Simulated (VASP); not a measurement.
VASP runs on TiN (rock salt) share one base input (PBE GGA, plane waves, VASP's PBE PAW potentials (set 64)) and change the settings named in each case.

### POSCAR
```
TiN
4.32480
  0.0000000000   0.5000000000   0.5000000000
  0.5000000000   0.0000000000   0.5000000000
  0.5000000000   0.5000000000   0.0000000000
Ti N
1 1
Cartesian
  0.0000000000   0.0000000000   0.0000000000
  0.5000000000   0.5000000000   0.5000000000
```

**KPOINTS**
```
Regular mesh
0
G
 13 13 13
0 0 0
```

### INCAR
```
SYSTEM = TiN
PREC = Accurate; ENCUT = 520; LREAL = .False.
LASPH = .True.
EDIFF = 1E-6; NELM = 100; ALGO = Normal
LMAXMIX = 4
ISMEAR = 1; SIGMA = 0.1
GGA = PE
ISIF = 2
LWAVE = .False.; LCHARG = .False.
```

POTCAR, in this order: Ti_sv N (PBE.64 set). Program: vasp_std.

```tsv
change	E(σ→0) (eV/atom)	pressure (GPa)	−TS (eV)
base run	-9.7971	-13.11	-0.0006
LDAU = .TRUE., LDAUJ = 0 0, LDAUL = 2 -1, LDAUTYPE = 2, LDAUU = 1.0 0	-9.4094	(withheld)	-0.0006
LDAU = .TRUE., LDAUJ = 0 0, LDAUL = 2 -1, LDAUTYPE = 2, LDAUU = 2.0 0	-9.0268	-7.99	-0.0004
LDAU = .TRUE., LDAUJ = 0 0, LDAUL = 2 -1, LDAUTYPE = 2, LDAUU = 3.0 0	-8.6495	-5.38	-0.0003
LDAU = .TRUE., LDAUJ = 0 0, LDAUL = 2 -1, LDAUTYPE = 2, LDAUU = 4.0 0	-8.2774	-2.73	-0.0002
LDAU = .TRUE., LDAUJ = 0 0, LDAUL = 2 -1, LDAUTYPE = 2, LDAUU = 5.0 0	-7.9108	-0.07	-0.0001
LDAU = .TRUE., LDAUJ = 0 0, LDAUL = 2 -1, LDAUTYPE = 2, LDAUU = 6.0 0	-7.5497	2.63	-0.0002
LDAU = .TRUE., LDAUJ = 0 0, LDAUL = 2 -1, LDAUTYPE = 2, LDAUU = 8.0 0	-6.8443	8.37	-0.0002
LDAU = .TRUE., LDAUJ = 0 0, LDAUL = 2 -1, LDAUTYPE = 2, LDAUU = 5.0 0, LMAXMIX = 2	-7.9108	-0.07	-0.0001
```

Question: Complete the blanks.

Answer: 
- LDAU = .TRUE., LDAUJ = 0 0, LDAUL = 2 -1, LDAUTYPE = 2, LDAUU = 1.0 0, pressure (GPa): -10.61

Energies of different potentials or functionals have different zeros.

Left out are runs that ran out of time, are held back, or changed the cell or the kind of run, fixed moments of cells without a moment, rows past the twelfth, gaps on odd meshes, pressures of charged cells and columns that move by less than the noise.

The compound is TiN in the rock salt structure. The cell was not relaxed at this level. The electron count is odd and the run is not spin-polarised, which forces a metal.
